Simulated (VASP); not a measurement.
Calculation: vdW-DF-cx, VASP's PBE PAW potentials (set 64) (plane waves; VASP).

The input files of a VASP run:

File KPOINTS:
```
Automatic mesh
0
Gamma
12 12 6
0 0 0
```

**INCAR**
```
SYSTEM = TiS2
PREC = Accurate; ENCUT = 520; LREAL = F
LASPH = T
EDIFF = 1E-7; NELM = 100; ALGO = Normal
LMAXMIX = 4
ISMEAR = -5
GGA = CX; LUSE_VDW = T; AGGAC = 0.0
ISIF = 2
LWAVE = F; LCHARG = T; LORBIT = 11
NEDOS = 601
LEFG = T
```

File POSCAR:
```
TiS2
1
    1.6815062299    -2.9124545809     0.0000000000
    1.6815062299     2.9124545809    -0.0000000000
    0.0000000000    -0.0000000000     5.5844216943
Ti S
1 2
Direct
  0.0000000000   0.0000000000   0.0000000000
  0.3333330000   0.6666670000   0.2561188102
  0.6666670000   0.3333330000   0.7438811898
```

POTCAR, in this order: Ti_sv S (PBE.64 set). Program: vasp_std.

The run wrote:

File OUTCAR:
```
 ion  position               nearest neighbor table
   1  0.000  0.000  0.000-   2 2.41   3 2.41   3 2.41   2 2.41   3 2.41   2 2.41
   2  0.333  0.667  0.256-   1 2.41   1 2.41   1 2.41
   3  0.667  0.333  0.744-   1 2.41   1 2.41   1 2.41
  LATTYP: Found a hexagonal cell.
 ALAT       =     3.3630127694
 C/A-ratio  =     1.6605413292
 Subroutine PRICEL returns:
 Original cell was already a primitive cell.
 Subroutine GETGRP returns: Found 12 space group operations
The static configuration has the point symmetry D_3d.
The dynamic configuration has the point symmetry D_3d.
 Subroutine INISYM returns: Found 12 space group operations
 Subroutine IBZKPT returns following result:
 Found    100 irreducible k-points:

 Following reciprocal coordinates:
            Coordinates               Weight
  0.000000  0.000000  0.000000      1.000000
  0.083333  0.000000  0.000000      6.000000
  0.166667  0.000000  0.000000      6.000000
  0.250000  0.000000  0.000000      6.000000
  0.333333 -0.000000  0.000000      6.000000
  0.416667  0.000000  0.000000      6.000000
  0.500000  0.000000  0.000000      3.000000
  0.083333  0.083333  0.000000      6.000000
  0.166667  0.083333  0.000000     12.000000
  0.250000  0.083333  0.000000     12.000000
  0.333333  0.083333  0.000000     12.000000
  0.416667  0.083333  0.000000     12.000000
  0.166667  0.166667  0.000000      6.000000
  0.250000  0.166667  0.000000     12.000000
  0.333333  0.166667  0.000000     12.000000
  0.416667  0.166667  0.000000      6.000000
  0.250000  0.250000  0.000000      6.000000
  0.333333  0.250000  0.000000     12.000000
  0.333333  0.333333  0.000000      2.000000
  0.000000  0.000000  0.166667      2.000000
  0.083333  0.000000  0.166667      6.000000
  0.000000  0.083333  0.166667      6.000000
  0.166667  0.000000  0.166667      6.000000
  0.000000  0.166667  0.166667      6.000000
  0.250000  0.000000  0.166667      6.000000
  0.000000  0.250000  0.166667      6.000000
  0.333333 -0.000000  0.166667      6.000000
 -0.000000  0.333333  0.166667      6.000000
  0.416667  0.000000  0.166667      6.000000
  0.000000  0.416667  0.166667      6.000000
  0.500000  0.000000  0.166667      6.000000
  0.083333  0.083333  0.166667     12.000000
  0.166667  0.083333  0.166667     12.000000
 -0.083333  0.250000  0.166667     12.000000
  0.250000  0.083333  0.166667     12.000000
 -0.083333  0.333333  0.166667     12.000000
  0.333333  0.083333  0.166667     12.000000
 -0.083333  0.416667  0.166667     12.000000
  0.416667  0.083333  0.166667     12.000000
 -0.083333  0.500000  0.166667     12.000000
   k-points           NKPTS =    100   k-points in BZ     NKDIM =    100   number of bands    NBANDS=     16
   number of dos      NEDOS =    601   number of ions     NIONS =      3
   total plane-waves  NPLWV =  32928
   dimension x,y,z NGX =    28 NGY =   28 NGZ =   42
   dimension x,y,z NGXF=    56 NGYF=   56 NGZF=   84
   ions per type =               1   2
   PREC   = accura    normal or accurate (medium, high low for compatibility)
   ISTART =      0    job   : 0-new  1-cont  2-samecut
   ICHARG =      2    charge: 1-file 2-atom 10-const
   ISPIN  =      1    spin polarized calculation?
   LNONCOLLINEAR =      F non collinear calculations
   LSORBIT =      F    spin-orbit coupling
   INIWAV =      1    electr: 0-lowe 1-rand  2-diag
   ENCUT  =  520.0 eV  38.22 Ry    6.18 a.u.   6.25  6.25 10.38*2*pi/ulx,y,z
   NELM   =    100;   NELMIN=  2; NELMDL= -5     # of ELM steps
   EDIFF  = 0.1E-06   stopping-criterion for ELM
   LREAL  =      F    real-space projection
...
```

File OSZICAR:
```
       N       E                     dE             d eps       ncg     rms          rms(c)
DAV:   1     0.212002525916E+03    0.21200E+03   -0.12010E+04  3200   0.152E+03
DAV:   2     0.347864863462E+01   -0.20852E+03   -0.20688E+03  3480   0.386E+02
DAV:   3    -0.175717144419E+02   -0.21050E+02   -0.20948E+02  5040   0.109E+02
DAV:   4    -0.181570992516E+02   -0.58538E+00   -0.58519E+00  3984   0.189E+01
DAV:   5    -0.181804024781E+02   -0.23303E-01   -0.23302E-01  5208   0.333E+00    0.153E+01
DAV:   6    -0.157562214454E+02    0.24242E+01   -0.40982E+01  4336   0.524E+01    0.114E+01
DAV:   7    -0.149030990344E+02    0.85312E+00   -0.21536E+01  4592   0.332E+01    0.602E+00
DAV:   8    -0.146945004831E+02    0.20860E+00   -0.40324E+00  4080   0.161E+01    0.285E+00
DAV:   9    -0.146304238508E+02    0.64077E-01   -0.47796E-01  4208   0.565E+00    0.634E-01
DAV:  10    -0.146299630550E+02    0.46080E-03   -0.19843E-02  3704   0.128E+00    0.360E-01
DAV:  11    -0.146329017035E+02   -0.29386E-02   -0.16326E-02  4904   0.921E-01    0.336E-01
DAV:  12    -0.146302988185E+02    0.26029E-02   -0.11198E-02  4720   0.744E-01    0.573E-02
DAV:  13    -0.146304199282E+02   -0.12111E-03   -0.18141E-04  3624   0.119E-01    0.405E-02
DAV:  14    -0.146302991345E+02    0.12079E-03   -0.13948E-04  5040   0.868E-02    0.830E-03
DAV:  15    -0.146302973520E+02    0.17826E-05   -0.28847E-06  3392   0.147E-02    0.624E-03
DAV:  16    -0.146302848070E+02    0.12545E-04   -0.30244E-06  4776   0.114E-02    0.263E-03
DAV:  17    -0.146302848347E+02   -0.27719E-07   -0.67163E-08  2176   0.214E-03
   1 F= -.14630285E+02 E0= -.14630285E+02  d E =0.000000E+00
```

OUTCAR:
```
------------------------ aborting loop because EDIFF is reached ----------------------------------------
  FORCE on cell =-STRESS in cart. coord.  units (eV):
  Direction    XX          YY          ZZ          XY          YZ          ZX
  --------------------------------------------------------------------------------------
  Total        0.0789649      0.0789650      0.0087580     -0.0000000      0.0000000      0.0000000
  in kB        2.3130184      2.3130189      0.2565370     -0.0000000      0.0000000      0.0000000
  external PRESSURE =       1.6275248 kB  Pullay stress =       0.0000000 kB
  volume of cell :       54.70
      direct lattice vectors                 reciprocal lattice vectors
     1.681506230 -2.912454581  0.000000000     0.297352452 -0.171676497  0.000000000
     1.681506230  2.912454581  0.000000000     0.297352452  0.171676497  0.000000000
     0.000000000  0.000000000  5.584421694     0.000000000  0.000000000  0.179069572
  FREE ENERGIE OF THE ION-ELECTRON SYSTEM (eV)
  ---------------------------------------------------
  free  energy   TOTEN  =       -14.6302848347 eV

  energy  without entropy=      -14.6302848347  energy(sigma->0) =      -14.63028483

 total charge

# of ion       s       p       d       tot
------------------------------------------
    1        2.189   6.201   1.838  10.229
    2        1.356   2.366   0.000   3.723
    3        1.356   2.366   0.000   3.723
--------------------------------------------------
tot          4.902  10.934   1.838  17.674

 Electric field gradients after diagonalization (V/A^2)
 (convention: |V_zz| > |V_xx| > |V_yy|)
----------------------------------------------------------------------
 ion       V_xx      V_yy      V_zz     asymmetry (V_yy - V_xx)/ V_zz
----------------------------------------------------------------------
   1      11.078    11.074   -22.151       0.000
   2       3.607     3.606    -7.213       0.000
   3       3.607     3.606    -7.213       0.000
```
(Selected blocks of OUTCAR.)

For a metal the tetrahedron method with Blöchl corrections gives inexact stress and forces.

The compound is TiS2 in the 1T layered structure. It was relaxed first.
